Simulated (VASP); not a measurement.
OSZICAR of a VASP run on EuS (rock salt):

File OSZICAR:
```
       N       E                     dE             d eps       ncg     rms          rms(c)
DAV:   1     0.657212404992E+02    0.65721E+02   -0.52575E+03   448   0.912E+02
DAV:   2    -0.414783816930E+01   -0.69869E+02   -0.65826E+02   643   0.268E+02
DAV:   3    -0.107520868913E+02   -0.66042E+01   -0.64301E+01   737   0.627E+01
DAV:   4    -0.108652218790E+02   -0.11313E+00   -0.11298E+00   680   0.735E+00
DAV:   5    -0.108679095210E+02   -0.26876E-02   -0.26868E-02   735   0.105E+00    0.108E+01
DAV:   6    -0.105215836553E+02    0.34633E+00   -0.10687E+00   696   0.564E+00    0.784E+00
DAV:   7    -0.105331428046E+02   -0.11559E-01   -0.14850E-01   760   0.246E+00    0.336E+00
DAV:   8    -0.105409168751E+02   -0.77741E-02   -0.17085E-02   666   0.921E-01    0.233E-01
DAV:   9    -0.105413358929E+02   -0.41902E-03   -0.82469E-04   602   0.250E-01    0.127E-01
DAV:  10    -0.105417302741E+02   -0.39438E-03   -0.57357E-04   594   0.170E-01    0.728E-02
DAV:  11    -0.105417160518E+02    0.14222E-04   -0.10536E-04   719   0.579E-02    0.198E-02
DAV:  12    -0.105417168743E+02   -0.82248E-06   -0.44601E-06   658   0.177E-02
   1 F= -.10541717E+02 E0= -.10541717E+02  d E =-.160046E-16
```

Q: Which electronic solver shows in the log?

A: It is blocked Davidson (ALGO = Normal, or the opening steps of other solvers). The INCAR had ALGO = Normal.

Q: Can the final energy be trusted as converged?

A: The calculation finished and met its thresholds. It stopped with EDIFF = 1E-6, NELM = 100 (PBE GGA, plane waves, VASP's PBE PAW potentials (set 64)). The 4f electrons are frozen in the core of the lanthanide potential, so 4f levels, which can set the real gap, and their magnetism are missing.

The compound is EuS in the rock salt structure. The cell was not relaxed at this level.
